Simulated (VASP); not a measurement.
Output of a VASP run:

File OSZICAR:
```
       N       E                     dE             d eps       ncg     rms          rms(c)
DAV:   1    -0.999007485753E+01   -0.99901E+01   -0.10766E+00   412   0.757E+00    0.100E+01
DAV:   2    -0.100000934603E+02   -0.10019E-01   -0.30097E-02   480   0.135E+00    0.652E+00
DAV:   3    -0.999925708865E+01    0.83637E-03   -0.21237E-03   560   0.367E-01    0.394E+00
DAV:   4    -0.999881973700E+01    0.43735E-03   -0.58065E-04   460   0.172E-01    0.235E+00
DAV:   5    -0.999871525535E+01    0.10448E-03   -0.28524E-04   576   0.105E-01    0.142E+00
DAV:   6    -0.999869441064E+01    0.20845E-04   -0.72461E-05   512   0.534E-02    0.848E-01
DAV:   7    -0.999868948794E+01    0.49227E-05   -0.18901E-05   580   0.287E-02    0.505E-01
DAV:   8    -0.999868887228E+01    0.61565E-06   -0.40954E-06   496   0.134E-02
   1 F= -.99986889E+01 E0= -.99986889E+01  d E =-.840476E-24
       N       E                     dE             ncg
```

**OUTCAR**
```
------------------------ aborting loop because EDIFF is reached ----------------------------------------
  FORCE on cell =-STRESS in cart. coord.  units (eV):
  Direction    XX          YY          ZZ          XY          YZ          ZX
  --------------------------------------------------------------------------------------
  Total       -0.2365235     -0.2365235     -0.2365235     -0.0000000     -0.0000000      0.0000000
  in kB       -4.9840624     -4.9840624     -4.9840624     -0.0000000     -0.0000000      0.0000000
  external PRESSURE =      -4.9840624 kB  Pullay stress =       0.0000000 kB
  volume of cell :       76.03
      direct lattice vectors                 reciprocal lattice vectors
     0.000000000  3.362460235  3.362460235    -0.148700643  0.148700643  0.148700643
     3.362460235  0.000000000  3.362460235     0.148700643 -0.148700643  0.148700643
     3.362460235  3.362460235  0.000000000     0.148700643  0.148700643 -0.148700643
 POSITION                                       TOTAL-FORCE (eV/Angst)
 -----------------------------------------------------------------------------------
      0.00000      0.00000      0.00000         0.000000      0.000000      0.000000
      3.36246      3.36246      3.36246        -0.000000     -0.000000     -0.000000
 -----------------------------------------------------------------------------------
    total drift:                                0.000000     -0.000000      0.000000
  FREE ENERGIE OF THE ION-ELECTRON SYSTEM (eV)
  ---------------------------------------------------
  free  energy   TOTEN  =        -9.9986888723 eV

  energy  without entropy=       -9.9986888723  energy(sigma->0) =       -9.99868887

  exchange ACFDT corr.  =         0.00000000  see jH, gK, PRB 81, 115126
```
(Selected blocks of OUTCAR.)

### POSCAR
```
SrTe
1
    0.0000000000     3.3624602351     3.3624602351
    3.3624602351     0.0000000000     3.3624602351
    3.3624602351     3.3624602351     0.0000000000
Sr Te
1 1
Direct
  0.0000000000   0.0000000000   0.0000000000
  0.5000000000   0.5000000000   0.5000000000
```

**Question.** Reconstruct the remaining input files.

**Answer.** One answer among several that fit: the input of the run itself, PBE0 hybrid, plane waves, VASP's PBE PAW potentials (set 64).

KPOINTS_OPT:
```
named points and PBE's band edges
8
Reciprocal
  0.000000   0.000000   0.000000 1 ! GAMMA
  0.500000   0.000000   0.500000 1 ! X
  0.500000   0.500000   0.500000 1 ! L
  0.500000   0.250000   0.750000 1 ! W
  0.375000   0.375000   0.750000 1 ! K
  0.625000   0.250000   0.625000 1 ! U
  0.035710   0.000000   0.035710 1 ! near an edge
  0.464290   0.000000   0.464290 1 ! near an edge
```

KPOINTS:
```
Automatic
0
gamma
 6 6 6
```

**INCAR**
```
SYSTEM = SrTe
PREC = Accurate
ENCUT = 520
EDIFF = 1E-6
NELM = 60
ALGO = Normal
LREAL = .FALSE.
LASPH = .TRUE.
ISMEAR = 0
SIGMA = 0.05
GGA = PE
AEXX = 0.25
HFRCUT = -1
LHFCALC = .TRUE.
PRECFOCK = Fast
ISYM = 3
LMAXMIX = 4
LWAVE = .FALSE.
LCHARG = .FALSE.
ISIF = 2
```

POTCAR, in this order: Sr_sv Te (PBE.64 set). Program: vasp_std. Read from the step before: WAVECAR.

The compound is SrTe in the rock salt structure. It was relaxed first.
